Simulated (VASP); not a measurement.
# GaF (F-43m) in VASP: further runs, part 3 of 3

VASP 6.6.1. The steps go on from the part before.

## Step 5: Relaxation of cell and atoms, PW91

Input file INCAR:

```
SYSTEM = GaF
PREC = Accurate
ENCUT = 600
EDIFF = 1E-6
ISMEAR = -1
SIGMA = 0.05
LREAL = .False.
LASPH = .True.
NELM = 100
ALGO = Normal
ISIF = 3
LWAVE = .False.
LCHARG = .False.
GGA = 91
IBRION = 2
NSW = 60
EDIFFG = -0.01
```

Input file KPOINTS:

```
Automatic mesh
0
Gamma
  9 9 9
  0 0 0
```

Input file POSCAR:

```
GaF
1.0
    0.0000000000      2.5769602800      2.5769602800
    2.5769602800      0.0000000000      2.5769602800
    2.5769602800      2.5769602800      0.0000000000
Ga F
1 1
Direct
    0.2500000000      0.2500000000      0.2500000000
    0.0000000000      0.0000000000      0.0000000000
```

Potentials or basis: VASP PAW PBE potentials, release 64 (Ga_d, F).

Started as:

```
$ cat potpaw_PBE.64/Ga_d/POTCAR potpaw_PBE.64/F/POTCAR > POTCAR
$ mpirun -np 1 vasp_std > vasp.out
```

OUTCAR:

```text
SYSTEM = GaF
   PREC = Accurate
   ENCUT = 600
   EDIFF = 1E-6
   ISMEAR = -1
   LREAL = .False.
   LASPH = .True.
   NELM = 100
   ISIF = 3
   GGA = 91
   IBRION = 2
   NSW = 60
   EDIFFG = -0.01

 ion  position               nearest neighbor table
   1  0.250  0.250  0.250-   2 2.23   2 2.23   2 2.23   2 2.23
   2  0.000  0.000  0.000-   1 2.23   1 2.23   1 2.23   1 2.23

  LATTYP: Found a face centered cubic cell.
 ALAT       =     5.1539205600

  Lattice vectors:

 A1 = (   0.0000000000,   2.5769602800,   2.5769602800)
 A2 = (   2.5769602800,   0.0000000000,   2.5769602800)
 A3 = (   2.5769602800,   2.5769602800,   0.0000000000)

Analysis of symmetry for initial positions (statically):
=====================================================================
 Subroutine PRICEL returns:
 Original cell was already a primitive cell.

 Routine SETGRP: Setting up the symmetry group for a
 face centered cubic supercell.

 Subroutine GETGRP returns: Found 24 space group operations
 (whereof 24 operations were pure point group operations)
 out of a pool of 48 trial point group operations.

The static configuration has the point symmetry T_d .

Analysis of symmetry for dynamics (positions and initial velocities):
=====================================================================
 Subroutine PRICEL returns:
 Original cell was already a primitive cell.

 Routine SETGRP: Setting up the symmetry group for a
 face centered cubic supercell.

 Subroutine GETGRP returns: Found 24 space group operations
 (whereof 24 operations were pure point group operations)
 out of a pool of 48 trial point group operations.

[... 145 lines left out ...]
  ext. energy  EPLUGINS =         0.00000000
  ---------------------------------------------------
  free energy    TOTEN  =        -7.20854332 eV

  energy without entropy =       -7.20854142  energy(sigma->0) =       -7.20854237

------------------------ aborting loop because EDIFF is reached ----------------------------------------

  FORCE on cell =-STRESS in cart. coord.  units (eV):
  Direction    XX          YY          ZZ          XY          YZ          ZX
  --------------------------------------------------------------------------------------
  -------------------------------------------------------------------------------------
  Total        3.0045999      3.0045999      3.0045999      0.0000000      0.0000000     -0.0000000
  in kB      140.6513990    140.6513990    140.6513990      0.0000000      0.0000000     -0.0000000
  external PRESSURE =     140.6513990 kB  Pullay stress =       0.0000000 kB
[... 89 lines left out ...]
  FREE ENERGIE OF THE ION-ELECTRON SYSTEM (eV)
  ---------------------------------------------------
  free  energy   TOTEN  =        -7.5895802478 eV

  energy  without entropy=       -7.5895802478  energy(sigma->0) =       -7.58958025

[... ionic steps 4 to 10 ...]

--------------------------------------- Ionic step       11  -------------------------------------------

 number of electron      20.0000010 magnetization

------------------------ aborting loop because EDIFF is reached ----------------------------------------
[... 67 lines left out ...]
--------------------------------------- Ionic step       13  -------------------------------------------

 number of electron      20.0000010 magnetization

 Free energy of the ion-electron system (eV)
  ---------------------------------------------------
  ext. energy  EPLUGINS =         0.00000000
  ---------------------------------------------------
  free energy    TOTEN  =        -7.59762985 eV

  energy without entropy =       -7.59762985  energy(sigma->0) =       -7.59762985

 E-fermi :   1.0903     XC(G=0):  -8.1420

 val. band max:        0.0329497120   @ k =  -0.4444   0.4444   0.0000
 cond. band min:       2.3871532275   @ k =   0.4444   0.4444   0.0000
 fundamental gap:      2.3542035155
 Fermi energy:         1.0903388908

 k-point     1 :       0.0000    0.0000    0.0000
  band No.  band energies     occupation
      1     -21.8394      2.00000
      2     -13.4606      2.00000
      3     -13.4606      2.00000
      4     -13.4606      2.00000
      5     -13.4358      2.00000
      6     -13.4358      2.00000
      7      -3.9605      2.00000
      8      -3.3460      2.00000
      9      -3.3460      2.00000
     10      -3.3460      2.00000
     11       6.5907      0.00000
     12       6.5907      0.00000
     13       6.5907      0.00000
     14      10.1177      0.00000
[... 377 lines left out ...]
      1     -21.7796      2.00000
      2     -13.4508      2.00000
      3     -13.4297      2.00000
      4     -13.4297      2.00000
      5     -13.4267      2.00000
      6     -13.4205      2.00000
      7      -5.1662      2.00000
      8      -3.7537      2.00000
      9      -3.7537      2.00000
     10      -0.0986      2.00000
     11       2.3872      0.00000
     12       6.1773      0.00000
     13       6.1773      0.00000
     14       7.7386      0.00000

 [... further k-points ...]
[... 5 lines left out ...]
  --------------------------------------------------------------------------------------
  -------------------------------------------------------------------------------------
  Total        0.0182727      0.0182727      0.0182727      0.0000000      0.0000000     -0.0000000
  in kB        0.6483840      0.6483840      0.6483840      0.0000000      0.0000000     -0.0000000
  external PRESSURE =       0.6483840 kB  Pullay stress =       0.0000000 kB
[... 17 lines left out ...]
  FREE ENERGIE OF THE ION-ELECTRON SYSTEM (eV)
  ---------------------------------------------------
  free  energy   TOTEN  =        -7.5976298518 eV

  energy  without entropy=       -7.5976298517  energy(sigma->0) =       -7.59762985

 reached required accuracy - stopping structural energy minimisation
```

OSZICAR:

```text
N       E                     dE             d eps       ncg     rms          rms(c)
DAV:   1     0.133748215441E+03    0.13375E+03   -0.10883E+04   980   0.251E+03
DAV:   2     0.309032289749E+01   -0.13066E+03   -0.12489E+03  1132   0.426E+02
DAV:   3    -0.793577396259E+01   -0.11026E+02   -0.10931E+02  1058   0.104E+02
[... 78 lines left out ...]
DAV:   2    -0.759762689332E+01    0.75446E-06   -0.31362E-06   942   0.192E-02
  12 F= -.75976269E+01 E0= -.75976269E+01  d E =-.285960E-05
       N       E                     dE             d eps       ncg     rms          rms(c)
DAV:   1    -0.759763345147E+01   -0.58037E-05   -0.48281E-05  1236   0.970E-02    0.136E-02
DAV:   2    -0.759763032417E+01    0.31273E-05   -0.12749E-05  1014   0.385E-02    0.460E-03
DAV:   3    -0.759762985176E+01    0.47242E-06   -0.78764E-07   490   0.124E-02
  13 F= -.75976299E+01 E0= -.75976299E+01  d E =-.581804E-05
```

CONTCAR:

```text
GaF
   1.00000000000000
     0.0000000000000000    2.8262911832986224    2.8262911832986224
     2.8262911832986224   -0.0000000000000000    2.8262911832986224
     2.8262911832986224    2.8262911832986224   -0.0000000000000000
  Ga              F
     1     1
Direct
     0.2500000000000000    0.2500000000000000    0.2500000000000000
     0.0000000000000000    0.0000000000000000    0.0000000000000000

  0.00000000E+00  0.00000000E+00  0.00000000E+00
  0.00000000E+00  0.00000000E+00  0.00000000E+00
```

It took 3.3 min on 1 thread of Intel Xeon Platinum 8175M at 2.50GHz (Skylake/Cascade Lake), shared host; peak memory 0.18 GiB.

Results:

```yaml
Free_energy: -7.5976 eV
Relaxed_volume: 22.58 Å³/atom
Relaxed_cell: a = 3.997 Å, b = 3.997 Å, c = 3.997 Å, α = 60.00°, β = 60.00°, γ = 60.00°
Space_group_after_relaxing_to_0.05_Å: F-43m (No. 216)
Energy_gained_by_relaxing: 194.5 meV/atom
Ionic_steps: 13
Pressure_after_relaxing: 0.1 GPa
Band_gap_on_the_k_mesh: 2.35 eV, indirect (least direct gap 2.37 eV)
```

Step by step:
```csv
step,energy change (eV),largest force (eV/Å),pressure (GPa),volume (Å³)
1,0.0000,0.0000,14.07,34.23
2,-0.3672,0.0000,2.42,42.22
3,-0.3810,0.0000,-1.26,47.30
4,-0.3891,0.0000,-0.09,45.38
5,-0.3891,0.0000,0.16,45.14
6,-0.3891,0.0000,0.11,45.14
7,-0.3891,0.0000,0.07,45.14
8,-0.3891,0.0000,0.09,45.14
9,-0.3891,0.0000,0.09,45.14
10,-0.3891,0.0000,0.10,45.14
11,-0.3891,0.0000,0.10,45.14
12,-0.3891,0.0000,0.10,45.15
13,-0.3891,0.0000,0.06,45.15
```

Final structure:
```xyz
2
Lattice="0.0000 2.8263 2.8263 2.8263 0.0000 2.8263 2.8263 2.8263 0.0000" Properties=species:S:1:pos:R:3 pbc="T T T"
Ga    1.4131    1.4131    1.4131
F     0.0000    0.0000    0.0000
```

Caveat: the volume moved by over 15 % at a fixed basis, so the end points are rough; the PAW data sets were made with another functional, which shifts forces and pressure a little; an odd mesh through Γ misses points on the zone boundary, where band edges often lie.

## Step 6: For comparison

An earlier run on the cell as given: functional PBE; potentials or basis VASP PAW PBE potentials, release 64 (Ga_d, F); cutoff 520 eV; k mesh 9 × 9 × 9; occupations fermi-dirac, width 0.05 eV; no spin polarisation.

- Pressure: 14.5 GPa
- Band gap on the k mesh: 1.01 eV, direct

## Step 7: The runs side by side

```csv
task,level,cell,cutoff (eV),gap on the mesh (eV),pressure (GPa),relaxed volume (Å³/atom)
relaxation of cell and atoms,RPBE,relaxed,600,2.72,0.1,24.41
relaxation of cell and atoms,revPBE,relaxed,600,2.64,0.0,23.99
relaxation of cell and atoms,BLYP,relaxed,600,2.69,0.0,23.84
relaxation of cell and atoms,PW91,relaxed,600,2.35,0.1,22.58
single point,PBE,as given,520,1.01,14.5,-
```

Alike in all rows: potentials or basis VASP PAW PBE potentials, release 64 (Ga_d, F); no spin polarisation; k mesh 9 × 9 × 9; smearing fermi-dirac 0.05 eV.

Caveats: an odd mesh through Γ misses points on the zone boundary, where band edges often lie; the volume moved by over 15 % at a fixed basis, so the end points are rough (some runs); the PAW data sets were made with another functional, which shifts forces and pressure a little (some runs).

Absolute energies hang on the potentials; compare differences alone.
